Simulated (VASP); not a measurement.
Computed with PBE GGA with spin-orbit coupling, VASP's PBE PAW potentials (set 64) (plane waves; VASP).

VASP input:

### INCAR
```
SYSTEM = TaN
PREC = Accurate
ENCUT = 400
EDIFF = 1E-6
NELM = 100
ALGO = Normal
LREAL = .FALSE.
LASPH = .TRUE.
ISMEAR = 0
SIGMA = 0.2
GGA = PE
LMAXMIX = 6
LWAVE = .FALSE.
LCHARG = .FALSE.
ISIF = 2
LSORBIT = .TRUE.
LNONCOLLINEAR = .TRUE.
MAGMOM = 0.0 0.0 0.0 0.0 0.0 0.0
GGA_COMPAT = .FALSE.
LORBIT = 11
```

File KPOINTS:
```
Automatic mesh
0
Gamma
13 13 13
0 0 0
```

POSCAR:
```
TaN
3.076310
  0.0000000000   0.7071068910   0.7071068910
  0.7071068910   0.0000000000   0.7071068910
  0.7071068910   0.7071068910   0.0000000000
Ta N
1 1
Direct
  0.5000000000   0.5000000000   0.5000000000
  0.0000000000   0.0000000000   0.0000000000
```

POTCAR, in this order: Ta_pv N (PBE.64 set). Program: vasp_ncl.

The run wrote:

### OSZICAR
```
       N       E                     dE             d eps       ncg     rms          rms(c)
DAV:   1     0.112859836051E+03    0.11286E+03   -0.74498E+03  4032   0.117E+03
DAV:   2    -0.199355843090E+02   -0.13280E+03   -0.12661E+03  4888   0.364E+02
DAV:   3    -0.254023555642E+02   -0.54668E+01   -0.53518E+01  5192   0.707E+01
DAV:   4    -0.254668556308E+02   -0.64500E-01   -0.64338E-01  4424   0.750E+00
DAV:   5    -0.254677427001E+02   -0.88707E-03   -0.88698E-03  5128   0.711E-01    0.265E+01
DAV:   6    -0.225511481341E+02    0.29166E+01   -0.11606E+01  4896   0.328E+01    0.114E+01
DAV:   7    -0.224836222394E+02    0.67526E-01   -0.44009E-01  4288   0.673E+00    0.746E+00
DAV:   8    -0.224584631071E+02    0.25159E-01   -0.13968E-01  4912   0.349E+00    0.125E+00
DAV:   9    -0.224526343858E+02    0.58287E-02   -0.14406E-02  4632   0.965E-01    0.278E-01
DAV:  10    -0.224524563814E+02    0.17800E-03   -0.23417E-03  4760   0.428E-01    0.221E-01
DAV:  11    -0.224523853021E+02    0.71079E-04   -0.49516E-04  4640   0.236E-01    0.288E-02
DAV:  12    -0.224523775039E+02    0.77982E-05   -0.30787E-05  4576   0.601E-02    0.128E-02
DAV:  13    -0.224523763186E+02    0.11853E-05   -0.21362E-06  3824   0.154E-02    0.399E-03
DAV:  14    -0.224523761663E+02    0.15235E-06   -0.13136E-07  2152   0.397E-03
   1 F= -.22452376E+02 E0= -.22445985E+02  d E =-.127828E-01  mag=    -0.0000    -0.0000    -0.0000
```

File OUTCAR:
```
------------------------ aborting loop because EDIFF is reached ----------------------------------------
  FORCE on cell =-STRESS in cart. coord.  units (eV):
  Direction    XX          YY          ZZ          XY          YZ          ZX
  --------------------------------------------------------------------------------------
  Total        1.8868959      1.8868959      1.8868959      0.0000000      0.0000000     -0.0000000
  in kB      146.8530666    146.8530666    146.8530666      0.0000000      0.0000000     -0.0000000
  external PRESSURE =     146.8530666 kB  Pullay stress =       0.0000000 kB
  volume of cell :       20.59
      direct lattice vectors                 reciprocal lattice vectors
     0.000000000  2.175280000  2.175280000    -0.229855467  0.229855467  0.229855467
     2.175280000  0.000000000  2.175280000     0.229855467 -0.229855467  0.229855467
     2.175280000  2.175280000  0.000000000     0.229855467  0.229855467 -0.229855467
 POSITION                                       TOTAL-FORCE (eV/Angst)
 -----------------------------------------------------------------------------------
      2.17528      2.17528      2.17528        -0.000000      0.000000      0.000000
      0.00000      0.00000      0.00000         0.000000     -0.000000     -0.000000
 -----------------------------------------------------------------------------------
    total drift:                                0.000000      0.000000      0.000000
  FREE ENERGIE OF THE ION-ELECTRON SYSTEM (eV)
  ---------------------------------------------------
  free  energy   TOTEN  =       -22.4523761663 eV

  energy  without entropy=      -22.4395934064  energy(sigma->0) =      -22.44598479

 total charge

# of ion       s       p       d       tot
------------------------------------------
    1        0.282   6.241   2.508   9.031
    2        1.246   2.515   0.000   3.761
--------------------------------------------------
tot          1.528   8.755   2.508  12.792

 magnetization (x)

# of ion       s       p       d       tot
------------------------------------------
    1        0.000   0.000  -0.000  -0.000
    2        0.000  -0.000   0.000  -0.000
--------------------------------------------------
tot          0.000  -0.000  -0.000  -0.000

 magnetization (y)

# of ion       s       p       d       tot
------------------------------------------
    1        0.000   0.000  -0.000  -0.000
    2        0.000  -0.000   0.000   0.000
--------------------------------------------------
tot          0.000  -0.000  -0.000  -0.000

 magnetization (z)

# of ion       s       p       d       tot
------------------------------------------
    1        0.000   0.000  -0.000  -0.000
    2        0.000   0.000   0.000   0.000
--------------------------------------------------
tot          0.000   0.000  -0.000  -0.000

 Ion:    1  E_soc:     -1.3196019

 Ion:    2  E_soc:     -0.0004448
```
(Selected blocks of OUTCAR.)

### OUTCAR
```
 val. band max:        9.8553850914   @ k =   0.2308   0.1538   0.0769

 cond. band min:       9.9356379746   @ k =  -0.2308   0.2308   0.0000


 Fermi energy:         9.9231833597

 k-point     1 :       0.0000    0.0000    0.0000
  band No.  band energies     occupation
      1     -31.1925      1.00000
      2     -31.1925      1.00000
      3     -23.2776      1.00000
      4     -23.2776      1.00000
      5     -23.2776      1.00000
      6     -23.2776      1.00000
      7      -9.2210      1.00000
      8      -9.2210      1.00000
      9       5.8789      1.00000
     10       5.8789      1.00000
     11       6.0921      1.00000
     12       6.0921      1.00000
     13       6.0921      1.00000
     14       6.0921      1.00000
     15       7.5643      1.00000
     16       7.5643      1.00000
     17       7.5643      1.00000
     18       7.5643      1.00000
     19       7.9354      1.00000
     20       7.9354      1.00000
     21      10.0189      0.24931
     22      10.0189      0.24931
     23      10.0189      0.24931
     24      10.0189      0.24931

 k-point     2 :       0.0769    0.0000    0.0000
  band No.  band energies     occupation
      1     -31.2059      1.00000
      2     -31.2059      1.00000
      3     -23.3339      1.00000
      4     -23.3339      1.00000
      5     -23.2841      1.00000
      6     -23.2841      1.00000
      7      -9.0639      1.00000
      8      -9.0639      1.00000
      9       5.2405      1.00000
     10       5.2405      1.00000
     11       5.4848      1.00000
     12       5.4848      1.00000
     13       5.5292      1.00000
     14       5.5292      1.00000
     15       7.8428      1.00000
     16       7.8428      1.00000
     17       7.8532      1.00000
     18       7.8532      1.00000
     19       8.1993      1.00000
     20       8.1993      1.00000
     21      10.6165      0.00000
     22      10.6165      0.00000
     23      10.6175      0.00000
     24      10.6175      0.00000
...
```

At this cut-off the stress carries a Pulay error, which pulls relaxed volumes low.

The structure is rocksalt TaN from a computed database's entry, with its cell scaled; how it stands against other phases isn't given here. The cell was not relaxed at this level and is compressed, as the large positive pressure shows. The run gives a metal: bands are partly filled at the Fermi level, so the printed "val. band max" and "cond. band min" don't mark a gap. The run is one of a series of settings (GGA_COMPAT = .FALSE., LNONCOLLINEAR = .TRUE., LSORBIT = .TRUE., MAGMOM = 0.0 0.0 0.0 0.0 0.0 0.0, program vasp_ncl against the base run), some of them coarse on purpose. VASP warned that the highest band is occupied, so more bands are needed.
